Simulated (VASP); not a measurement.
# SrAlCu (SrAlCu in the AlB2 type) (P-6m2) in VASP: further runs

SrAlCu (SrAlCu in the AlB2 type) is run at these levels: PBEsol; tasks: single point, relaxation of cell and atoms.

Everything below comes from runs of VASP 6.6.1. Logs are shortened: lines on timing, memory, paths and dates and some standing lists are left out, and cuts for length are marked.

## Step 1: The cell of the first run

It takes space group P-6m2 (No. 187, hexagonal). Conventional cell: a = 4.325 Å, b = 4.325 Å, c = 4.435 Å, α = 90.00°, β = 90.00°, γ = 120.00°. Sr (site symmetry -6m2) has 6 Al at 3.34 Å and 6 Cu at 3.34 Å and 8 Sr at 4.33 to 4.43 Å within 4.5 Å. Al (site symmetry -6m2) has 3 Cu at 2.50 Å and 6 Sr at 3.34 Å within 3.4 Å. Cu (site symmetry -6m2) has 3 Al at 2.50 Å and 6 Sr at 3.34 Å within 3.4 Å.

## Step 2: Single point, PBEsol

INCAR

```
PREC     = Accurate       # precision mode
ENCUT    = 520            # plane-wave cutoff, eV
EDIFF    = 1E-7           # SCF threshold, eV
ISMEAR   = 0              # smearing method
SIGMA    = 0.1            # smearing width, eV
LREAL    = False          # projectors in reciprocal space
LASPH    = True           # aspherical terms in the spheres
NELM     = 60             # most SCF steps
ALGO     = Fast           # electronic algorithm
ISIF     = 2              # what is computed and relaxed
LWAVE    = False          # write WAVECAR
LCHARG   = True           # write CHGCAR
GGA      = PS             # functional
LELF     = True           # ELF
LVHAR    = True         
NBANDS   = 19             # bands
```

KPOINTS

```
Automatic mesh
0
Gamma
  9 9 8
```

POSCAR

```
SrAlCu
1.0
    4.3251809680     -0.0000027559      0.0000000000
   -2.1625880973      3.7457179722      0.0000000000
    0.0000000000      0.0000000000      4.4347963983
Sr Al Cu
1 1 1
Direct
    0.0000000000      0.0000000000      0.0000000000
    0.3333333333      0.6666666667      0.5000000000
    0.6666666667      0.3333333333      0.5000000000
```

Potentials or basis: VASP PAW PBE potentials, release 64 (Sr_sv, Al, Cu).

Run with:

```
cat potpaw_PBE.64/Sr_sv/POTCAR potpaw_PBE.64/Al/POTCAR potpaw_PBE.64/Cu/POTCAR > POTCAR
mpirun -np 1 vasp_std > vasp.out
```

OUTCAR:

```text
PREC = Accurate
   ENCUT = 520
   EDIFF = 1E-7
   ISMEAR = 0
   LREAL = False
   LASPH = True
   NELM = 60
   ISIF = 2
   GGA = PS

 ion  position               nearest neighbor table
   1  0.000  0.000  0.000-   2 3.34   3 3.34   2 3.34   3 3.34   2 3.34   2 3.34   3 3.34   3 3.34
                             3 3.34   3 3.34   2 3.34   2 3.34
   2  0.333  0.667  0.500-   3 2.50   3 2.50   3 2.50   1 3.34   1 3.34   1 3.34   1 3.34   1 3.34
                             1 3.34
   3  0.667  0.333  0.500-   2 2.50   2 2.50   2 2.50   1 3.34   1 3.34   1 3.34   1 3.34   1 3.34
                             1 3.34

  LATTYP: Found a hexagonal cell.
 ALAT       =     4.3251809680
 C/A-ratio  =     1.0253435477

  Lattice vectors:

 A1 = (   4.3251809680,  -0.0000027559,   0.0000000000)
 A2 = (  -2.1625880973,   3.7457179722,   0.0000000000)
 A3 = (   0.0000000000,   0.0000000000,   4.4347963983)

Analysis of symmetry for initial positions (statically):
=====================================================================
 Subroutine PRICEL returns:
 Original cell was already a primitive cell.

 Routine SETGRP: Setting up the symmetry group for a
 hexagonal supercell.

 Subroutine GETGRP returns: Found 12 space group operations
 (whereof 12 operations were pure point group operations)
 out of a pool of 24 trial point group operations.

The static configuration has the point symmetry D_3h.

Analysis of symmetry for dynamics (positions and initial velocities):
=====================================================================
 Subroutine PRICEL returns:
 Original cell was already a primitive cell.

 Routine SETGRP: Setting up the symmetry group for a
 hexagonal supercell.

 Subroutine GETGRP returns: Found 12 space group operations
 (whereof 12 operations were pure point group operations)
 out of a pool of 24 trial point group operations.

The dynamic configuration has the point symmetry D_3h.

 Subroutine INISYM returns: Found 12 space group operations
 (whereof 12 operations are pure point group operations),
 and found     1 'primitive' translations

----------------------------------------------------------------------------------------

                                     Primitive cell

  volume of cell :      71.8477

  direct lattice vectors                    reciprocal lattice vectors
     4.325180968 -0.000002756  0.000000000     0.231204284  0.133485659  0.000000000
    -2.162588097  3.745717972  0.000000000     0.000000170  0.266971613  0.000000000
     0.000000000  0.000000000  4.434796398     0.000000000  0.000000000  0.225489495

  length of vectors
     4.325180968  4.325180968  4.434796398     0.266971613  0.266971613  0.225489495

  position of ions in fractional coordinates (direct lattice)
     0.000000000  0.000000000  0.000000000
     0.333333333  0.666666667  0.500000000
     0.666666667  0.333333333  0.500000000

  ion indices of the primitive-cell ions
   primitive index   ion index
                 1           1
                 2           2
                 3           3

----------------------------------------------------------------------------------------

 KPOINTS: Automatic mesh

Automatic generation of k-mesh.
 Grid dimensions read from file:
 generate k-points for:    9    9    8

 Generating k-lattice:

  Cartesian coordinates                     Fractional coordinates (reciprocal lattice)
     0.025689365  0.014831740  0.000000000     0.111111111  0.000000000  0.000000000
     0.000000019  0.029663513  0.000000000    -0.000000000  0.111111111  0.000000000
     0.000000000  0.000000000  0.028186187     0.000000000  0.000000000  0.125000000

  Length of vectors
     0.029663513  0.029663513  0.028186187

  Shift w.r.t. Gamma in fractional coordinates (k-lattice)
     0.000000000  0.000000000  0.000000000

 Subroutine IBZKPT returns following result:
 ===========================================

 Found     60 irreducible k-points:

 Following reciprocal coordinates:
            Coordinates               Weight
  0.000000  0.000000  0.000000      1.000000
  0.111111 -0.000000  0.000000      6.000000
  0.222222  0.000000  0.000000      6.000000
  0.333333 -0.000000  0.000000      6.000000
  0.444444  0.000000  0.000000      6.000000
  0.111111  0.111111  0.000000      6.000000
[... 16 lines left out ...]
  0.333333  0.222222  0.125000     24.000000
  0.333333  0.333333  0.125000      4.000000
 [... further k-points ...]
   k-points           NKPTS =     60   k-points in BZ     NKDIM =     60   number of bands    NBANDS=     19
   number of dos      NEDOS =    301   number of ions     NIONS =      3
   total plane-waves  NPLWV =  36864
   dimension x,y,z NGX =    32 NGY =   32 NGZ =   36
   dimension x,y,z NGXF=    64 NGYF=   64 NGZF=   72
   ions per type =               1   1   1
   NGX,Y,Z   is equivalent  to a cutoff of  12.30, 12.30, 13.50 a.u.
   NGXF,Y,Z  is equivalent  to a cutoff of  24.60, 24.60, 26.99 a.u.
 SYSTEM =  unknown system
   PREC   = accura    normal or accurate (medium, high low for compatibility)
   ISTART =      0    job   : 0-new  1-cont  2-samecut
   ICHARG =      2    charge: 1-file 2-atom 10-const
   ISPIN  =      1    spin polarized calculation?
   LNONCOLLINEAR =      F non collinear calculations
   LSORBIT =      F    spin-orbit coupling
   LASPH  =      T    aspherical Exc in radial PAW
   ENCUT  =  520.0 eV  38.22 Ry    6.18 a.u.   8.04  8.04  8.25*2*pi/ulx,y,z
   NELM   =     60;   NELMIN=  2; NELMDL= -5     # of ELM steps
   EDIFF  = 0.1E-06   stopping-criterion for ELM
   LREAL  =      F    real-space projection
   EDIFFG = 0.1E-05   stopping-criterion for IOM
   NSW    =      0    number of steps for IOM
   IBRION =     -1    ionic relax: 0-MD 1-quasi-New 2-CG
   NFREE  =      0    steps in history (QN), initial steepest desc. (CG)
   ISIF   =      2    stress and relaxation
   ISYM   =      2    0-nonsym 1-usesym 2-fastsym
   POTIM  = 0.5000    time-step for ionic-motion
   TEBEG  =    0.0;   TEEND  =   0.0 temperature during run
   PSTRESS=    0.0 pullay stress
   NELECT =      24.0000    total number of electrons
   NUPDOWN=      -1.0000    fix difference up-down
   EMIN   =  10.00;   EMAX   =-10.00  energy-range for DOS
   EFERMI =   0.00;   METHOD = LEGACY
   ISMEAR =     0;   SIGMA  =   0.10  broadening in eV -4-tet -1-fermi 0-gaus
   EFERMI_NEDOS =   21; number of points for ismear=-14 and -15
   IALGO  =     68    algorithm
   IMIX   =      4    mixing-type and parameters
     AMIX     =   0.40;   BMIX     =  1.00
     AMIX_MAG =   1.60;   BMIX_MAG =  1.00
  volume/ion in A,a.u.               =      23.95       161.62
  Fermi-wavevector in a.u.,A,eV,Ry     =   1.135902  2.146544 17.555242  1.290274
  Thomas-Fermi vector in A             =   2.272607
   LORBIT       =      0    0 simple, 1 ext, 2 COOP (PROOUT), +10 PAW based schemes
   GGA     = PS    functional components
   LHFCALC =     F    Hartree Fock is set to
   AEXX    =    0.0000 exact exchange contribution
   IVDW    =     0    specifies the selected vdW correction
   LEPSILON=     F    determine dielectric tensor
   LRPA    =     F    only Hartree local field effects (RPA)
 non-spin polarized calculation
 RMM-DIIS sequential band-by-band and
 Gauss-broadening in eV      SIGMA  =   0.10
  energy-cutoff  :      520.00
  volume of cell :       71.85
 maximum number of plane-waves:      1947
   NGX = 17   NGY = 17   NGZ = 17

 number of electron      23.9999998 magnetization

 Free energy of the ion-electron system (eV)
  ---------------------------------------------------
  ext. energy  EPLUGINS =         0.00000000
  ---------------------------------------------------
  free energy    TOTEN  =       -10.53225465 eV

  energy without entropy =      -10.52385342  energy(sigma->0) =      -10.52805404

 E-fermi :   3.8524     XC(G=0):  -9.5300

 val. band max:        3.8482675967   @ k =   0.4444   0.0000   0.2500
 cond. band min:       3.8676587585   @ k =   0.2222   0.1111   0.1250
 fundamental gap:      0.0193911618
 Fermi energy:         3.8523782168

 k-point     1 :       0.0000    0.0000    0.0000
  band No.  band energies     occupation
      1     -31.2155      2.00000
      2     -13.2488      2.00000
      3     -13.2437      2.00000
      4     -13.2437      2.00000
      5      -3.3361      2.00000
      6       0.5155      2.00000
[... 11 lines left out ...]
     18       8.8791      0.00000
     19       8.9127      0.00000

 k-point     2 :       0.1111   -0.0000    0.0000
  band No.  band energies     occupation
      1     -31.2144      2.00000
      2     -13.2652      2.00000
      3     -13.2484      2.00000
      4     -13.2459      2.00000
      5      -3.1891      2.00000
      6       0.4848      2.00000
[... 11 lines left out ...]
     18       8.6665      0.00000
     19       8.7367      0.00000

 k-point     3 :       0.2222    0.0000    0.0000
  band No.  band energies     occupation
      1     -31.2117      2.00000
      2     -13.3189      2.00000
      3     -13.2602      2.00000
      4     -13.2384      2.00000
      5      -2.7649      2.00000
      6       0.3981      2.00000
[... 11 lines left out ...]
     18       8.8516      0.00000
     19       9.7074      0.00000

 k-point     4 :       0.3333   -0.0000    0.0000
  band No.  band energies     occupation
      1     -31.2085      2.00000
      2     -13.3785      2.00000
      3     -13.2736      2.00000
      4     -13.2298      2.00000
      5      -2.1185      2.00000
      6       0.2573      2.00000
[... 407 lines left out ...]
     18       9.6274      0.00000
     19      10.2895      0.00000

 k-point    23 :       0.3333    0.2222    0.1250
  band No.  band energies     occupation
      1     -31.2050      2.00000
      2     -13.3910      2.00000
      3     -13.3246      2.00000
      4     -13.2362      2.00000
      5      -1.1746      2.00000
      6       0.2395      2.00000
[... 11 lines left out ...]
     18       9.6362      0.00000
     19      10.7193      0.00000

 k-point    24 :       0.3333    0.3333    0.1250
  band No.  band energies     occupation
      1     -31.2045      2.00000
      2     -13.3671      2.00000
      3     -13.3612      2.00000
      4     -13.2345      2.00000
      5      -0.9777      2.00000
      6       0.3975      2.00000
[... 11 lines left out ...]
     18      10.6904      0.00000
     19      11.2216      0.00000

 [... further k-points ...]

------------------------ aborting loop because EDIFF is reached ----------------------------------------

  FORCE on cell =-STRESS in cart. coord.  units (eV):
  Direction    XX          YY          ZZ          XY          YZ          ZX
  --------------------------------------------------------------------------------------
  -------------------------------------------------------------------------------------
  Total        0.1283500      0.1283500      0.0854547      0.0000000     -0.0000000      0.0000000
  in kB        2.8621576      2.8621576      1.9056081      0.0000000     -0.0000000      0.0000000
  external PRESSURE =       2.5433077 kB  Pullay stress =       0.0000000 kB

 VOLUME and BASIS-vectors are now :
 -----------------------------------------------------------------------------
  energy-cutoff  :      520.00
  volume of cell :       71.85
      direct lattice vectors                 reciprocal lattice vectors
     4.325180968 -0.000002756  0.000000000     0.231204284  0.133485659  0.000000000
    -2.162588097  3.745717972  0.000000000     0.000000170  0.266971613  0.000000000
     0.000000000  0.000000000  4.434796398     0.000000000  0.000000000  0.225489495

 POSITION                                       TOTAL-FORCE (eV/Angst)
 -----------------------------------------------------------------------------------
      0.00000      0.00000      0.00000         0.000000      0.000000      0.000000
      0.00000      2.49714      2.21740         0.000000      0.000000      0.000000
      2.16259      1.24857      2.21740        -0.000000     -0.000000      0.000000
 -----------------------------------------------------------------------------------
    total drift:                               -0.000004      0.000002      0.000000

  FREE ENERGIE OF THE ION-ELECTRON SYSTEM (eV)
  ---------------------------------------------------
  free  energy   TOTEN  =       -10.5322546528 eV

  energy  without entropy=      -10.5238534216  energy(sigma->0) =      -10.52805404
```

Run time: 2.4 min. Hardware: 1 thread of Intel Xeon Platinum 8375C at 2.90GHz (Ice Lake), shared host; peak memory 0.25 GiB.

What came out:

```yaml
Free_energy: -10.5323 eV
Pressure: 0.3 GPa
Band_gap_on_the_k_mesh: zero (bands 12 and 13 overlap by 3.07 eV)
```

Levels at points of the mesh, in eV from the Fermi level:
| k point | band 10 | band 11 | band 12 | band 13 | band 14 | band 15 |
| --- | --- | --- | --- | --- | --- | --- |
| (0.00, 0.00, 0.00) | -2.91 | 0.83 | 1.01 | 1.09 | 1.09 | 3.75 |
| (0.00, 0.00, 0.50) | -2.97 | -2.72 | 2.61 | 2.61 | 2.72 | 2.72 |

Caveat: the PAW data sets were made with another functional, which shifts forces and pressure a little.

## Step 3: Relaxation of cell and atoms, PBEsol

This run uses another cell than the first one, of 24.04 Å³/atom.

INCAR

```
  ALGO = Fast
  EDIFF = 1E-6
  EDIFFG = -0.005
  ENCUT = 600
  GGA = PS
  IBRION = 2
  ISIF = 3
  ISMEAR = 0
  LASPH = T
  LCHARG = F
  LREAL = F
  LWAVE = F
  NELM = 80
  NSW = 100
  PREC = Accurate
  SIGMA = 0.1
```

KPOINTS

```
k-points
0
Gamma
  9 9 8
```

POSCAR

```
SrAlCu
1.0
    4.3139870878     -0.0000027488      0.0000000000
   -2.1569911634      3.7360237840      0.0000000000
    0.0000000000      0.0000000000      4.4746201414
Sr Al Cu
1 1 1
Direct
    0.0000000000      0.0000000000      0.0000000000
    0.3333333333      0.6666666667      0.5000000000
    0.6666666667      0.3333333333      0.5000000000
```

Potentials or basis: VASP PAW PBE potentials, release 64 (Sr_sv, Al, Cu).

Run with:

```
cat potpaw_PBE.64/Sr_sv/POTCAR potpaw_PBE.64/Al/POTCAR potpaw_PBE.64/Cu/POTCAR > POTCAR
mpirun -np 1 vasp_std > vasp.out
```

Run time: 18 min. Hardware: 1 thread of Intel Xeon Platinum 8375C at 2.90GHz (Ice Lake), shared host; peak memory 0.29 GiB.

It converged, with:

```yaml
Free_energy: -10.5326 eV
Relaxed_volume: 24.09 Å³/atom
Relaxed_cell: a = 4.335 Å, b = 4.335 Å, c = 4.442 Å, α = 90.00°, β = 90.00°, γ = 120.00°
Space_group_after_relaxing_to_0.1_Å: P-6m2 (No. 187)
Energy_gained_by_relaxing: 0.2 meV/atom
Ionic_steps: 26
Pressure_after_relaxing: 0.0 GPa
Band_gap_on_the_k_mesh: zero (bands 12 and 13 overlap by 3.06 eV)
```

The path:
```
step  energy change (eV)  largest force (eV/Å)  pressure (GPa)  volume (Å³)
   1              0.0000                0.0000            0.24        72.12
   2             -0.0003                0.0000           -0.01        72.49
   3             -0.0003                0.0000           -0.24        72.54
   4             -0.0003                0.0000           -0.10        72.50
   5             -0.0004                0.0000           -0.03        72.34
   6             -0.0004                0.0000            0.08        72.14
   7             -0.0004                0.0000            0.09        72.11
   8             -0.0005                0.0000            0.06        72.02
   9             -0.0005                0.0000            0.16        71.99
  10             -0.0005                0.0000            0.10        72.18
  11             -0.0004                0.0000           -0.05        72.34
  12             -0.0005                0.0000           -0.10        72.26
  13             -0.0005                0.0000            0.07        72.21
  14             -0.0005                0.0000           -0.06        72.22
  15             -0.0005                0.0000            0.00        72.21
  16             -0.0005                0.0000           -0.02        72.22
  17             -0.0005                0.0000            0.02        72.25
  18             -0.0005                0.0000            0.02        72.30
  19             -0.0005                0.0000           -0.09        72.39
  20             -0.0005                0.0000           -0.16        72.33
  21             -0.0005                0.0000           -0.12        72.31
  22             -0.0005                0.0000           -0.03        72.30
  23             -0.0006                0.0000            0.06        72.27
  24             -0.0006                0.0000            0.03        72.28
  25             -0.0005                0.0000           -0.08        72.29
  26             -0.0006                0.0000           -0.01        72.28
```

Final structure:
```yaml
crystal:
  lattice:
    - [4.33481, 0.00000, 0.00000]
    - [-2.16740, 3.75406, 0.00000]
    - [0.00000, 0.00000, 4.44158]
  atoms:
    - { symbol: Sr, position: [0.00000, 0.00000, 0.00000] }
    - { symbol: Al, position: [0.33333, 0.66667, 0.50000] }
    - { symbol: Cu, position: [0.66667, 0.33333, 0.50000] }
```

Levels at points of the mesh, in eV from the Fermi level:
```tsv
k point	band 8	band 9	band 10	band 11	band 12	band 13	band 14	band 15	band 16
(0.00, 0.00, 0.00)	-3.12	-2.90	-2.90	0.83	1.02	1.09	1.09	3.71	4.72
(0.00, 0.00, 0.50)	-3.12	-2.95	-2.95	-2.71	2.60	2.60	2.70	2.70	3.07
```

Caveat: the PAW data sets were made with another functional, which shifts forces and pressure a little.
